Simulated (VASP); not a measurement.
All values below come from PBE GGA, VASP's PBE PAW potentials (set 64) (plane waves; VASP 6.6.1).

Input for VASP

INCAR:
```
SYSTEM  =  Se
PREC  =  Accurate; ENCUT  =  300; LREAL  =  .FALSE.
LASPH  =  .TRUE.
EDIFF  =  1E-6; NELM  =  100; ALGO  =  Normal
LMAXMIX  =  4
ISMEAR  =  -1; SIGMA  =  0.01
GGA  =  PE
ISIF  =  2
LWAVE  =  .FALSE.; LCHARG  =  .FALSE.
```

### POSCAR
```
Se
1.0
  2.2103460000  -3.8284320000   0.0000000000
  2.2103460000   3.8284320000   0.0000000000
  0.0000000000   0.0000000000   5.0074200000
Se
3
Cartesian
  0.5259894066   0.8578482435   3.3594079741
  3.4241530852  -0.0137746983  -0.0019629086
  0.4705495082  -0.8440735452   1.6499749345
```

File KPOINTS:
```
kpoints
0
Gamma
  6 6 5
```

POTCAR, in this order: Se (PBE.64 set). Program: vasp_std.

Question: What does the run give for the energy per atom (σ→0), pressure, largest force?

Answer: 
```yaml
energy per atom (σ→0): -3.497 eV/atom
pressure: 1.30 GPa
largest_force: 0.449 eV/Å
```

**OSZICAR**
```
...
DAV:   6    -0.105101420552E+02    0.60767E-01   -0.39873E-02  2662   0.145E+00    0.417E+00
DAV:   7    -0.104900793582E+02    0.20063E-01   -0.78354E-02  2527   0.201E+00    0.199E-01
DAV:   8    -0.104894421157E+02    0.63724E-03   -0.93561E-03  2452   0.689E-01    0.105E-01
DAV:   9    -0.104895566569E+02   -0.11454E-03   -0.32825E-04  3137   0.128E-01    0.410E-02
DAV:  10    -0.104896152800E+02   -0.58623E-04   -0.48318E-05  2517   0.540E-02    0.104E-02
DAV:  11    -0.104896195761E+02   -0.42961E-05   -0.53390E-06  2767   0.160E-02    0.383E-03
DAV:  12    -0.104896203996E+02   -0.82348E-06   -0.14185E-06  1791   0.901E-03
   1 F= -.10489620E+02 E0= -.10489620E+02  d E =-.113585E-11
```

The structure is a typed Se crystal (P3_121). The cell was not relaxed at this level, atoms are displaced from their ideal sites.
